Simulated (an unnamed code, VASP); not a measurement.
# Cross-check of AlN between VASP and the unnamed code, part 2 of 2

Aim: how closely do two programs agree when they are given the same cell, functional and k mesh? The cell is generated by rule, not measured, and may not be a known phase. Of the first pair: The structure shown is the start of the unnamed-code relaxation below; VASP solves that cell, so the two are compared at the walk's first step.

VASP 6.6.1 and the unnamed code.

So far: The structure; the unnamed code: relaxation, PBEsol; VASP: single point, PBEsol, start cell, pair 1.

### 3. VASP: single point, PBEsol, start cell, pair 1 (continued)

Level of this step: PBEsol; plane waves and PAW (Al, N); invented cell (VASP).

Numbers of over 12 decimals in the logs are rounded to 6 here.

OUTCAR, selected parts (step 3):

```text
ion  position               nearest neighbor table
   1  0.000  0.000  0.000-   4 1.86   6 1.96   6 1.96   6 1.96   3 3.10   2 3.10   3 3.10   2 3.10
                             2 3.10   3 3.10
   2  0.333  0.667  0.333-   5 1.86   4 1.96   4 1.96   4 1.96   1 3.10   1 3.10   3 3.10   3 3.10
                             1 3.10   3 3.10
   3  0.667  0.333  0.667-   6 1.86   5 1.96   5 1.96   5 1.96   1 3.10   1 3.10   2 3.10   2 3.10
                             1 3.10   2 3.10
   4  0.000  0.000  0.250-   1 1.86   2 1.96   2 1.96   2 1.96
   5  0.333  0.667  0.583-   2 1.86   3 1.96   3 1.96   3 1.96
   6  0.667  0.333  0.917-   3 1.86   1 1.96   1 1.96   1 1.96

  LATTYP: Found a hexagonal cell.
 ALAT       =     3.2170000000
 C/A-ratio  =     2.3126310227

 Subroutine GETGRP returns: Found  6 space group operations
 (whereof  6 operations were pure point group operations)

The static configuration has the point symmetry C_3v.

 Found     35 irreducible k-points:

   k-points           NKPTS =     35   k-points in BZ     NKDIM =     35   number of bands    NBANDS=     18

   dimension x,y,z NGX =    24 NGY =   24 NGZ =   56
   dimension x,y,z NGXF=    48 NGYF=   48 NGZF=  112

   ENCUT  =  520.0 eV  38.22 Ry    6.18 a.u.   5.98  5.98 13.83*2*pi/ulx,y,z

   NELECT =      24.0000    total number of electrons

 k-points in reciprocal lattice and weights: Automatic mesh
   0.00000000  0.00000000  0.00000000       0.004
   0.12500000 -0.00000000  0.00000000       0.023
   0.25000000 -0.00000000  0.00000000       0.023
   0.37500000 -0.00000000  0.00000000       0.023
   0.50000000 -0.00000000  0.00000000       0.012
   0.12500000  0.12500000  0.00000000       0.023
   0.25000000  0.12500000  0.00000000       0.047
   0.37500000  0.12500000  0.00000000       0.047
   0.25000000  0.25000000  0.00000000       0.023
[...]
0.25000000  0.25000000  0.50000000       0.023
   0.37500000  0.25000000  0.50000000       0.023

 average (electrostatic) potential at core
       1 -72.1941       2 -72.1941       3 -72.1941       4 -60.7101       5 -60.7101
       6 -60.7101

 E-fermi :   6.9289

 k-point     1 :       0.0000    0.0000    0.0000
  band No.  band energies     occupation
    ...
      8       4.7344      2.00000
      9       4.7344      2.00000
     10       5.2007      2.00000
     11       5.2007      2.00000
     12       5.4492      2.00000
     13       8.7879      0.00000
     14      11.2816      0.00000
     15      11.2816      0.00000
     16      15.2772      0.00000
     17      15.2772      0.00000
    ...

 k-point     2 :       0.1250   -0.0000    0.0000
  band No.  band energies     occupation
    ...
      8       4.3497      2.00000
      9       4.4063      2.00000
     10       4.8297      2.00000
     11       5.0705      2.00000
     12       5.3521      2.00000
     13       9.7197      0.00000
     14      11.5031      0.00000
     15      11.8775      0.00000
     16      14.2759      0.00000
     17      14.3574      0.00000
    ...

 k-point     3 :       0.2500   -0.0000    0.0000
  band No.  band energies     occupation
    ...
      8       3.7230      2.00000
      9       3.8610      2.00000
     10       4.6741      2.00000
     11       4.7782      2.00000
     12       5.0387      2.00000
     13      10.3997      0.00000
     14      11.1053      0.00000
     15      12.5795      0.00000
     16      13.5923      0.00000
     17      14.7030      0.00000
    ...

  Total       -7.1663800     -7.1663814      2.2985363      0.0000000      0.0000000     -0.0000000
  in kB     -172.1948709   -172.1949050     55.2295798      0.0000000      0.0000000     -0.0000000
  external PRESSURE =     -96.3867320 kB  Pullay stress =       0.0000000 kB

  energy-cutoff  :      520.00
  volume of cell :       66.68
      direct lattice vectors                 reciprocal lattice vectors
     3.217000000  0.000000000  0.000000000     0.310848617  0.179468515  0.000000000
    -1.608500000  2.786004000  0.000000000     0.000000000  0.358937030  0.000000000
     0.000000000  0.000000000  7.439734000     0.000000000  0.000000000  0.134413408

 POSITION                                       TOTAL-FORCE (eV/Angst)
 -----------------------------------------------------------------------------------
      0.00000      0.00000      0.00000        -0.000000     -0.000000     -0.557741
     -0.00000      1.85734      2.47991        -0.000000     -0.000000     -0.557741
      1.60850      0.92867      4.95982        -0.000000      0.000000     -0.557741
      0.00000      0.00000      1.85993         0.000000     -0.000000      0.557741
     -0.00000      1.85734      4.33984         0.000000      0.000000      0.557741
      1.60850      0.92867      6.81976        -0.000000     -0.000000      0.557741
 -----------------------------------------------------------------------------------
    total drift:                                0.000000      0.000018     -0.000840

  FREE ENERGIE OF THE ION-ELECTRON SYSTEM (eV)
  ---------------------------------------------------
  free  energy   TOTEN  =       -46.5283217537 eV

  energy  without entropy=      -46.5283217537  energy(sigma->0) =      -46.52832175

 total charge
# of ion       s       p       d       tot
------------------------------------------
    1        0.363   0.417   0.000   0.779
    2        0.363   0.417   0.000   0.779
    3        0.363   0.417   0.000   0.779
    4        1.215   2.576   0.000   3.791
    5        1.215   2.576   0.000   3.791
    6        1.215   2.576   0.000   3.791
--------------------------------------------------
tot          4.735   8.977   0.000  13.712

[... 3 further parts left out ...]
```

The run ends at a pressure of -9.64 GPa, with forces up to 0.56 eV/Å.

### 4. Side by side

Known differences besides the potentials themselves: fixed occupations in the unnamed code, narrow Gaussian smearing in VASP; the cutoff is 420 eV in the unnamed code and 520 eV in VASP; the unnamed code makes its cores anew for this functional, VASP keeps those of its PBE data sets. Total energies have different zeros and are not compared.

Forces (eV/Å; atoms numbered as in POSCAR):

```csv
atom,"unnamed code x, y, z","VASP x, y, z"
Al1,"0.000, 0.000, -0.547","0.000, 0.000, -0.558"
Al2,"0.000, 0.000, -0.547","0.000, 0.000, -0.558"
Al3,"0.000, 0.000, -0.547","0.000, 0.000, -0.558"
N4,"0.000, 0.000, 0.547","0.000, 0.000, 0.558"
N5,"0.000, 0.000, 0.547","0.000, 0.000, 0.558"
N6,"0.000, 0.000, 0.547","0.000, 0.000, 0.558"
```

The forces differ by 6.4 meV/Å r.m.s., which is 2.0 % of the r.m.s. force of 0.322 eV/Å (both taken over all components).

### 5. The unnamed code: relaxation, PBEsol

This run makes the geometry at which the two programs are then compared. The cell compared in this pair holds 66.99 Å³, against 66.68 Å³ for the pair before.

The structure compared here is the end of the unnamed-code relaxation.

This is the run of step 2 again, met here at its other cell.

### 6. VASP: single point, PBEsol, cell relaxed in part, pair 2

The same cell, functional and mesh now go to VASP, with its own data sets.

INCAR

```
SYSTEM = AlN
PREC = Accurate
ENCUT = 600
EDIFF = 1E-06
NELM = 120
ISMEAR = 0
SIGMA = 0.01
LREAL = .FALSE.
ALGO = Normal
GGA = PS
NBANDS = 18
LORBIT = 11
LWAVE = .FALSE.
LCHARG = .FALSE.
ISIF = 2
LASPH = .TRUE.
GGA_COMPAT = .FALSE.
EFERMI = MIDGAP
KPAR = 2
```

POSCAR

```
AlN
1.0
    3.2170000000      0.0000000000      0.0000000000
   -1.6085000000      2.7860037240      0.0000000000
    0.0000000000      0.0000000000      7.4749664034
Al N
3 3
Direct
    0.0000000000      0.0000000000      0.9977752435
    0.3333333333      0.6666666667      0.3311085769
    0.6666666667      0.3333333333      0.6644419102
    0.0000000000      0.0000000000      0.2522247565
    0.3333333333      0.6666666667      0.5855580898
    0.6666666667      0.3333333333      0.9188914231
```

KPOINTS

```
Automatic mesh
0
Gamma
8 8 4
0 0 0
```

Potentials, in the order of the species: Al and N (PBE family, release 64).

Run with:

```console
mpirun -np 2 vasp_std
```

The program printed:

```text
[banner, memory and clock lines left out]
running    2 mpi-ranks, on    1 nodes
[...]
[... a notice as in an earlier step ...]

 LDA part: xc-table for (Slater+PW92), standard interpolation
 POSCAR, INCAR and KPOINTS ok, starting setup
[...]
entering main loop
       N       E                     dE             d eps       ncg     rms          rms(c)
DAV:   1     0.914693761487E+02    0.91469E+02   -0.12106E+04  1260   0.130E+03
DAV:   2    -0.454070315261E+02   -0.13688E+03   -0.13209E+03  1628   0.259E+02
DAV:   3    -0.528541456275E+02   -0.74471E+01   -0.74273E+01  1650   0.679E+01
DAV:   4    -0.529088153745E+02   -0.54670E-01   -0.54640E-01  1776   0.617E+00
[...]
DAV:  12    -0.465656399632E+02   -0.10222E-05   -0.11854E-05  1606   0.286E-02    0.130E-02
DAV:  13    -0.465656388349E+02    0.11283E-05   -0.43028E-06  1498   0.139E-02    0.195E-03
DAV:  14    -0.465656388564E+02   -0.21482E-07   -0.23812E-07   728   0.384E-03
   1 F= -.46565639E+02 E0= -.46565639E+02  d E =0.000000E+00
```

From OUTCAR (step 6):

```text
  Total       -7.0245936     -7.0245936     -0.0214963      0.0000000      0.0000000     -0.0000000
  in kB     -167.9924585   -167.9924585     -0.5140810      0.0000000      0.0000000     -0.0000000
  external PRESSURE =    -112.1663326 kB  Pullay stress =       0.0000000 kB

 POSITION                                       TOTAL-FORCE (eV/Angst)
 -----------------------------------------------------------------------------------
      0.00000      0.00000      7.45834         0.000000      0.000000     -0.004521
     -0.00000      1.85734      2.47503         0.000000      0.000000     -0.004521
      1.60850      0.92867      4.96668         0.000000      0.000000     -0.004521
      0.00000      0.00000      1.88537        -0.000000     -0.000000      0.004521
     -0.00000      1.85734      4.37703        -0.000000     -0.000000      0.004521
      1.60850      0.92867      6.86868        -0.000000     -0.000000      0.004521
 -----------------------------------------------------------------------------------
    total drift:                               -0.000000     -0.000000     -0.000809

  FREE ENERGIE OF THE ION-ELECTRON SYSTEM (eV)
  ---------------------------------------------------
  free  energy   TOTEN  =       -46.5656388564 eV

  energy  without entropy=      -46.5656388564  energy(sigma->0) =      -46.56563886

[... 1 part as in an earlier step ...]

[... 2 further parts left out ...]
[key lines of the parts left out:]
E-fermi :   6.9290
```

The run ends at a pressure of -11.22 GPa, with forces up to 0.0045 eV/Å.

### 7. Comparison

What differs besides the data sets and the points named for the pairs above, as far as they apply: the cutoff is 420 eV in the unnamed code and 600 eV in VASP; the unnamed code's pressure holds a Pulay correction, VASP's none. Total energies have different zeros and are not compared.

Compared:

```csv
quantity,unnamed code,VASP,difference
pressure (GPa),-11.00,-11.22,+0.21
gap on the k mesh (eV),2.865,2.856,+0.009
```

The largest component of a force difference here is 5 meV/Å. A gap on the mesh is an upper bound, since the band edges may lie between its points.

### 8. Summary of results

- r.m.s. force difference (single point, PBEsol, start cell, pair 1): 2.0 % of the r.m.s. force
- difference in gap on the k mesh (single point, PBEsol, cell relaxed in part, pair 2): 0.0088 eV

**Reading.** The r.m.s. force difference is 2.0 % of the r.m.s. force (single point, PBEsol, start cell, pair 1), within the 3 % picked in this series as the mark of a large difference. How closely two codes agree says nothing of how well the functional describes the real material.

[Lines on the potential files, build, host, timing and source positions are cut from VASP's logs without a mark.]

[Logs are printed without paths, hosts, clocks, repeated set-up lines and the standing remarks that a program may print on its own settings, such as how far it seeks lower states.]

[Hosts, paths, dates, database ids (printed as entryN), source tags and the programs' standing remarks are cut or masked in the printed files.]

[VASP runs that did not converge can be left out without a line of their own.]
